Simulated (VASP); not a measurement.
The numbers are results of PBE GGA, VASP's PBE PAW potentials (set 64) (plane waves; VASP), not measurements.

A VASP calculation is set up with these files.

**INCAR**
```
ISMEAR = -1
LWAVE = F
LCHARG = F
ENCUT = 300
LREAL = F   # projection in real space or not
GGA = PE
SIGMA = 0.1   # width (eV)
LASPH = T
NELM = 100
SYSTEM = HfS2
LMAXMIX = 6   # l cut-off of mixed one-centre charges
ALGO = Normal   # blocked Davidson
ISIF = 2   # forces and stress, cell fixed
EDIFF = 1E-6   # SCF stop (eV)
PREC = Accurate
```

POSCAR:
```
HfS2
33.8758320
  0.1064215338   0.0000000000   0.0000000000
 -0.0532107964   0.0921637585   0.0000000000
  0.0000000000   0.0000000000   0.5000000000
Hf S
1 2
direct
  0.0000000000   0.0000000000   0.5000000000
  0.3333330000   0.6666670000   0.5867260000
  0.6666670000   0.3333330000   0.4132740000
```

### KPOINTS
```
Automatic mesh
0
Gamma
11 11 1
0 0 0
```

POTCAR, in this order: Hf_pv S (PBE.64 set). Program: vasp_std.

At this cut-off the stress carries a Pulay error, which pulls relaxed volumes low. The cell holds a wide vacuum, so values per volume refer to the whole cell.

### Question
Estimate the energy per atom (σ→0).

### Answer

```
Quantity                        Value
---------------------  --------------
energy per atom (σ→0)  -7.635 eV/atom
```

OSZICAR:
```
...
DAV:  16    -0.229036442530E+02   -0.21415E-04   -0.70796E-06   630   0.845E-03    0.184E-02
DAV:  17    -0.229037175660E+02   -0.73313E-04   -0.47450E-06   557   0.993E-03    0.167E-02
DAV:  18    -0.229037569768E+02   -0.39411E-04   -0.28011E-06   536   0.583E-03    0.978E-03
DAV:  19    -0.229037731554E+02   -0.16179E-04   -0.10014E-06   513   0.340E-03    0.544E-03
DAV:  20    -0.229037769363E+02   -0.37809E-05   -0.25569E-07   485   0.205E-03    0.537E-04
DAV:  21    -0.229037781481E+02   -0.12118E-05   -0.59646E-08   464   0.962E-04    0.204E-04
DAV:  22    -0.229037787551E+02   -0.60706E-06   -0.33243E-08   443   0.675E-04
   1 F= -.22903779E+02 E0= -.22903610E+02  d E =-.337279E-03
```

The cell is a sheet with vacuum, built from a generated structure.
